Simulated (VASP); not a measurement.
# Tl: surface energy and work function by face, part 2 of 4

How do surface energy, work function and relaxation of Tl depend on the face?

VASP 6.6.1; PBEsol; plane waves and PAW (Tl).

So far. Step 3 (The bulk reference, job self-consistent run, k-mesh …): The run ends at a pressure of -0.03 GPa.

## (4) Relaxing the slab, 8 atoms, face Tl(0001)

System of this step: Tl(0001). The cell holds 8 atoms: 8 Tl. Cell: a = 3.488 Å, b = 3.488 Å, c = 33.945 Å, α = 90.0°, β = 90.0°, γ = 60.0°. It derives from Tl. 8 layers of hcp Tl, cut at this functional's lattice. Vacuum lies along c.

All atoms relax at the fixed cell.

INCAR

```
SYSTEM = Tl
PREC = Normal
ENCUT = 320
EDIFF = 1E-05
NELM = 120
ISMEAR = 1
SIGMA = 0.15
LREAL = .FALSE.
ALGO = Fast
GGA = PS
NBANDS = 20
LORBIT = 11
LWAVE = .FALSE.
LCHARG = .FALSE.
KPAR = 4
IBRION = 2
NSW = 40
ISIF = 2
EDIFFG = -0.03
POTIM = 0.4
MAXMIX = 40
```

POSCAR

```
Tl
1.0
    3.4878732294      0.0000000000      0.0000000000
    1.7439366147      3.0205868218      0.0000000000
    0.0000000000      0.0000000000     33.9454155219
Tl
8
Direct
    0.6666666700      0.6666666700      0.2209429400
    0.0000000000      0.0000000000      0.3006735300
    0.6666666700      0.6666666700      0.3804041200
    0.0000000000      0.0000000000      0.4601347100
    0.6666666700      0.6666666700      0.5398652900
    0.0000000000      0.0000000000      0.6195958800
    0.6666666700      0.6666666700      0.6993264700
    0.0000000000      0.0000000000      0.7790570600
```

KPOINTS

```
Automatic mesh
0
Gamma
12 12 1
0 0 0
```

The projector-augmented-wave data sets are Tl (PBE family, release 64).

Command:

```
> mpirun -np 4 vasp_std
```

Log:

```text
[banner, memory and clock lines left out]
running    4 mpi-ranks, on    1 nodes
 distrk:  each k-point on    1 cores,    4 groups
 distr:  one band on    1 cores,    1 groups

 POSCAR found type information on POSCAR Tl
 POSCAR found :  1 types and       8 ions
 [... a notice as in an earlier step ...]

 LDA part: xc-table for (Slater+PW92), standard interpolation
 POSCAR, INCAR and KPOINTS ok, starting setup
 FFT: planning ... GRIDC
 FFT: planning ... GRID_SOFT
 FFT: planning ... GRID
 WAVECAR not read
 entering main loop
       N       E                     dE             d eps       ncg     rms          rms(c)
DAV:   1     0.142869576883E+03    0.14287E+03   -0.44444E+03   760   0.561E+02
DAV:   2    -0.155886091561E+01   -0.14443E+03   -0.13862E+03  1020   0.125E+02
DAV:   3    -0.202422806135E+02   -0.18683E+02   -0.18287E+02   940   0.506E+01
DAV:   4    -0.209116925023E+02   -0.66941E+00   -0.66405E+00  1024   0.112E+01
DAV:   5    -0.209366776618E+02   -0.24985E-01   -0.24928E-01  1136   0.221E+00    0.140E+00
RMM:   6    -0.214800043340E+02   -0.54333E+00   -0.98999E-01   809   0.160E+00    0.197E+00
RMM:   7    -0.206879131711E+02    0.79209E+00   -0.18208E-01   791   0.110E+00    0.741E-01
RMM:   8    -0.206390467588E+02    0.48866E-01   -0.78912E-02   791   0.879E-01    0.302E-01
RMM:   9    -0.206287651324E+02    0.10282E-01   -0.32751E-02   790   0.687E-01    0.100E-01
RMM:  10    -0.206297489665E+02   -0.98383E-03   -0.56146E-03   873   0.318E-01    0.498E-02
RMM:  11    -0.206295904353E+02    0.15853E-03   -0.18605E-03   787   0.165E-01    0.239E-02
RMM:  12    -0.206300435504E+02   -0.45312E-03   -0.78819E-04   811   0.964E-02    0.163E-02
RMM:  13    -0.206302165177E+02   -0.17297E-03   -0.21803E-04   740   0.526E-02    0.111E-02
RMM:  14    -0.206304545136E+02   -0.23800E-03   -0.10621E-04   680   0.373E-02    0.512E-03
RMM:  15    -0.206306068785E+02   -0.15236E-03   -0.39682E-05   607   0.207E-02    0.453E-03
RMM:  16    -0.206306775976E+02   -0.70719E-04   -0.13969E-05   544   0.122E-02    0.203E-03
RMM:  17    -0.206307625606E+02   -0.84963E-04   -0.82212E-06   511   0.834E-03    0.106E-03
RMM:  18    -0.206307952879E+02   -0.32727E-04   -0.40770E-06   416   0.536E-03    0.664E-04
RMM:  19    -0.206308105837E+02   -0.15296E-04   -0.19634E-06   348   0.431E-03    0.171E-04
RMM:  20    -0.206308118860E+02   -0.13023E-05   -0.30134E-07   291   0.347E-03
   1 F= -.20630812E+02 E0= -.20626237E+02  d E =-.206308E+02
 curvature:   0.00 expect dE= 0.000E+00 dE for cont linesearch  0.000E+00
 trial: gam= 0.00000 g(F)=  0.248E-02 g(S)=  0.000E+00 ort = 0.000E+00 (trialstep = 0.100E+01)
 search vector abs. value=  0.248E-02
 bond charge predicted
       N       E                     dE             d eps       ncg     rms          rms(c)
DAV:   1    -0.206329669473E+02   -0.21564E-02   -0.11655E-02   928   0.462E-01    0.194E-02
RMM:   2    -0.206330401214E+02   -0.73174E-04   -0.93947E-04   774   0.135E-01    0.871E-03
RMM:   3    -0.206330697595E+02   -0.29638E-04   -0.32662E-04   848   0.719E-02    0.291E-03
RMM:   4    -0.206330754301E+02   -0.56706E-05   -0.62372E-05   641   0.305E-02
   2 F= -.20633075E+02 E0= -.20628578E+02  d E =-.226354E-02
[... from here on, the cycles between the ionic steps are left out ...]
   3 F= -.20637226E+02 E0= -.20632988E+02  d E =-.641396E-02
   4 F= -.20633068E+02 E0= -.20629476E+02  d E =-.225636E-02
   5 F= -.20637832E+02 E0= -.20633741E+02  d E =-.702006E-02
   6 F= -.20638462E+02 E0= -.20634458E+02  d E =-.629670E-03
   7 F= -.20640026E+02 E0= -.20636364E+02  d E =-.219447E-02
   8 F= -.20640516E+02 E0= -.20637606E+02  d E =-.268357E-02
   9 F= -.20640635E+02 E0= -.20637382E+02  d E =-.280335E-02
 curvature:  -8.46 expect dE=-0.163E-02 dE for cont linesearch -0.230E-07
 trial: gam= 0.46866 g(F)=  0.193E-03 g(S)=  0.000E+00 ort = 0.111E-05 (trialstep = 0.434E+01)
 search vector abs. value=  0.294E-03
 bond charge predicted
       N       E                     dE             d eps       ncg     rms          rms(c)
DAV:   1    -0.206411683170E+02   -0.54054E-03   -0.22295E-02   828   0.618E-01    0.205E-02
RMM:   2    -0.206420373713E+02   -0.86905E-03   -0.37416E-03   773   0.227E-01    0.685E-02
RMM:   3    -0.206414233170E+02    0.61405E-03   -0.14622E-03   786   0.158E-01    0.382E-02
RMM:   4    -0.206413941489E+02    0.29168E-04   -0.63307E-04   779   0.864E-02    0.222E-02
RMM:   5    -0.206413774247E+02    0.16724E-04   -0.88252E-05   766   0.424E-02    0.108E-02
RMM:   6    -0.206413716150E+02    0.58097E-05   -0.29378E-05   598   0.215E-02
  10 F= -.20641372E+02 E0= -.20638348E+02  d E =-.736322E-03
 trial-energy change:   -0.000736  1 .order   -0.000727   -0.000837   -0.000616
 step:  16.4194(harm= 16.4194)  dis= 0.03731  next Energy=   -20.642220 (dE=-0.158E-02)
 reached required accuracy - stopping structural energy minimisation
```

Run time: 50 s. Hardware: 4 MPI ranks of AMD EPYC 9R45, shared host; peak memory 0.86 GiB; 3.3 min of CPU time.

Parts of OUTCAR (step 4):

```text
  LATTYP: Found a hexagonal cell.
 ALAT       =     3.4878732294
 C/A-ratio  =     9.7324109248

 Subroutine GETGRP returns: Found 12 space group operations
 (whereof  6 operations were pure point group operations)

The static configuration has the point symmetry C_3v.
 The point group associated with its full space group is D_3d.

 Found     19 irreducible k-points:

   k-points           NKPTS =     19   k-points in BZ     NKDIM =     19   number of bands    NBANDS=     20

   dimension x,y,z NGX =    16 NGY =   16 NGZ =  150
   dimension x,y,z NGXF=    32 NGYF=   32 NGZF=  300

   ENCUT  =  320.0 eV  23.52 Ry    4.85 a.u.   5.09  5.09 49.51*2*pi/ulx,y,z

   NELECT =      24.0000    total number of electrons

 E-fermi :   1.5136

 k-point     1 :       0.0000    0.0000    0.0000
  band No.  band energies     occupation
    ...
      6      -5.8189      2.00000
      7      -4.7324      2.00000
      8      -3.8446      2.00000
      9      -0.8993      2.00000
     10       0.1620      2.00000
     11       1.6435     -0.01014
     12       3.1301     -0.00000
     13       4.4145     -0.00000
     14       5.2556      0.00000
     15       5.3356      0.00000
    ...

 k-point     2 :       0.0833   -0.0000    0.0000
  band No.  band energies     occupation
    ...
      6      -5.6949      2.00000
      7      -4.6161      2.00000
      8      -3.7416      2.00000
      9      -0.7416      2.00000
     10       0.2985      2.00000
     11       1.7532     -0.04639
     12       3.2223     -0.00000
     13       4.5054     -0.00000
     14       5.3540      0.00000
     15       5.4321      0.00000
    ...

  Total       -0.7687489     -0.7687489     -0.6160993      0.0000000      0.0000000      0.0000000
  in kB       -3.4439907     -3.4439907     -2.7601211      0.0000000      0.0000000      0.0000000
  external PRESSURE =      -3.2160342 kB  Pullay stress =       0.0000000 kB

  energy-cutoff  :      320.00
  volume of cell :      357.63
      direct lattice vectors                 reciprocal lattice vectors
     3.487873229  0.000000000  0.000000000     0.286707668 -0.165530749  0.000000000
     1.743936615  3.020586822  0.000000000     0.000000000  0.331061499  0.000000000
     0.000000000  0.000000000 33.945415522     0.000000000  0.000000000  0.029459059

 POSITION                                       TOTAL-FORCE (eV/Angst)
 -----------------------------------------------------------------------------------
      3.48787      2.01372      7.53218         0.000000      0.000000      0.028377
      5.23181      3.02059     10.25061        -0.000000     -0.000000     -0.000052
      3.48787      2.01372     12.87681         0.000000      0.000000     -0.000486
      0.00000      0.00000     15.59136         0.000000      0.000000      0.023156
      3.48787      2.01372     18.35405        -0.000000     -0.000000     -0.023156
      1.74394      3.02059     21.06861        -0.000000      0.000000      0.000486
      3.48787      2.01372     23.69480         0.000000      0.000000      0.000052
      5.23181      3.02059     26.41323        -0.000000      0.000000     -0.028377
 -----------------------------------------------------------------------------------
    total drift:                               -0.000005     -0.000003      0.000018

  FREE ENERGIE OF THE ION-ELECTRON SYSTEM (eV)
  ---------------------------------------------------
  free  energy   TOTEN  =       -20.6413716150 eV

  energy  without entropy=      -20.6322999627  energy(sigma->0) =      -20.63834773

 total charge
# of ion       s       p       d       tot
------------------------------------------
    1        1.650   0.622   0.054   2.325
    2        1.609   0.752   0.074   2.436
    3        1.624   0.725   0.076   2.425
    4        1.640   0.681   0.071   2.392
    5        1.640   0.681   0.071   2.392
    6        1.624   0.725   0.076   2.425
    7        1.609   0.752   0.074   2.436
    8        1.650   0.622   0.054   2.325
--------------------------------------------------
tot         13.045   5.562   0.550  19.156

[... 1 part as in an earlier step ...]

[... 7 further parts left out ...]
```

The run keeps the 12 symmetry operations of its start, so it cannot find a distortion of lower symmetry.

Relaxation path:

```tsv
step	energy less that of the first step (eV)	largest force (eV/Å)
1	0.0000	0.1385
2	-0.0023	0.1134
3	-0.0064	0.0405
4	-0.0023	0.1126
5	-0.0070	0.0525
6	-0.0077	0.0467
7	-0.0092	0.0438
8	-0.0097	0.0564
9	-0.0098	0.0373
10	-0.0106	0.0284
```

The atoms that moved most (Å):

```tsv
atom	dx	dy	dz	length
Tl7	0.000	0.000	-0.044	0.044
Tl2	0.000	0.000	0.044	0.044
Tl6	0.000	0.000	0.036	0.036
Tl3	0.000	0.000	-0.036	0.036
Tl1	0.000	0.000	0.032	0.032
Tl8	0.000	0.000	-0.032	0.032
Tl4	0.000	0.000	-0.028	0.028
Tl5	0.000	0.000	0.028	0.028
```

Final coordinates:

```
Tl
1.0
     3.48787    0.00000    0.00000
     1.74394    3.02059    0.00000
     0.00000    0.00000   33.94542
Tl
8
Cartesian
  3.4879 2.0137 7.5322
  0.0000 0.0000 10.2506
  3.4879 2.0137 12.8768
  0.0000 0.0000 15.5914
  3.4879 2.0137 18.3541
  0.0000 0.0000 21.0686
  3.4879 2.0137 23.6948
  0.0000 0.0000 26.4132
```

Numbers from this step:

```
electronic cycles       : 84
electrons               : 24
free energy (TOTEN)     : -20.64 eV
energy at zero smearing : -20.64 eV
Fermi energy            : 1.514 eV
```

The run ended after 10 ionic steps, 0.011 eV below its first step, once the forces on the free atoms met EDIFFG = -0.03.

(Continued in part 3 of 4.)

[Lines on the potential files, build, host, timing and source positions are cut from VASP's logs without a mark.]

[Logs are printed without paths, hosts, clocks, repeated set-up lines and the standing remarks that a program may print on its own settings, such as how far it seeks lower states.]

[Hosts, paths, dates, database ids (printed as entryN), source tags and the programs' standing remarks are cut or masked in the printed files.]

[Runs that stopped without an error message from VASP are left out.]

[In band tables of VASP the shares of atoms and orbitals are scaled to a sum of 1 inside the atoms' spheres.]
